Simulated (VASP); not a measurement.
A VASP calculation is set up with these files.

**INCAR**
```
SYSTEM = EuGe
PREC = Accurate
ENCUT = 400
EDIFF = 1E-6
NELM = 100
ALGO = Normal
LREAL = .FALSE.
LASPH = .TRUE.
ISMEAR = 1
SIGMA = 0.1
GGA = PE
LMAXMIX = 6
ISPIN = 2
LORBIT = 10
LWAVE = .FALSE.
LCHARG = .FALSE.
ISIF = 2
IBRION = 0
NSW = 3
TEBEG = 300
```

**KPOINTS**
```
Automatic mesh
0
Gamma
6 6 6
0 0 0
```

### POSCAR
```
EuGe
1
    2.3226950000    -5.5929450000     0.0000000000
    2.3226950000     5.5929450000     0.0000000000
    0.0000000000     0.0000000000     4.0651900000
Eu Ge
2 2
Direct
  0.1395600000   0.8604400000   0.7500000000
  0.8604400000   0.1395600000   0.2500000000
  0.4279400000   0.5720600000   0.7500000000
  0.5720600000   0.4279400000   0.2500000000
```

POTCAR, in this order: Eu_2 Ge_d (PBE.64 set). Program: vasp_std. The INCAR's line for the spin-polarised start is left out here.

The run wrote:

**standard output**
```
 POSCAR found type information on POSCAR EuGe
 POSCAR found :  2 types and       4 ions
 Reading from existing POTCAR

 -----------------------------------------------------------------------------
|                                                                             |
|     EEEEEEE  RRRRRR   RRRRRR   OOOOOOO  RRRRRR      ###     ###     ###     |
|     E        R     R  R     R  O     O  R     R     ###     ###     ###     |
|     E        R     R  R     R  O     O  R     R     ###     ###     ###     |
|     EEEEE    RRRRRR   RRRRRR   O     O  RRRRRR       #       #       #      |
|     E        R   R    R   R    O     O  R   R                               |
|     E        R    R   R    R   O     O  R    R      ###     ###     ###     |
|     EEEEEEE  R     R  R     R  OOOOOOO  R     R     ###     ###     ###     |
|                                                                             |
|     Fatal error! IBRION=0, but no entry for POTIM on file INCAR. MUST       |
|     be specified!                                                           |
|                                                                             |
|       ---->  I REFUSE TO CONTINUE WITH THIS SICK JOB ... BYE!!! <----       |
|                                                                             |
 -----------------------------------------------------------------------------
```

### Question
Read input and log: which fault does this run have?
(A) POTCAR lists the elements in another order than POSCAR
(B) molecular dynamics (IBRION = 0) was asked for without POTIM
(C) NSW = 0, so the ions never move
(D) ICHARG = 11 asks for a fixed density, but there is no CHGCAR

### Answer
B, molecular dynamics (IBRION = 0) was asked for without POTIM. VASP stops with an error: Fatal error! IBRION=0, but no entry for POTIM on file INCAR. MUST be specified! ----> I REFUSE TO CONTINUE WITH THIS SICK JOB ... BYE!!! <----

To mend it, set POTIM to the time step in fs (1 to 2 fs suits most solids). The plain static run on this cell (PBE GGA, plane waves, VASP's PBE PAW potentials (set 64)) converges, and its OSZICAR ends with
```
   1 F= -.16056075E+02 E0= -.16055891E+02  d E =-.552054E-03  mag=     0.0000
```

The structure comes from a computed database's EuGe entry (Cmcm); how it stands against other phases isn't given here. The cell was not relaxed at this level. The 4f electrons are frozen in the core of the lanthanide potential, so 4f levels, which can set the real gap, and their magnetism are missing.
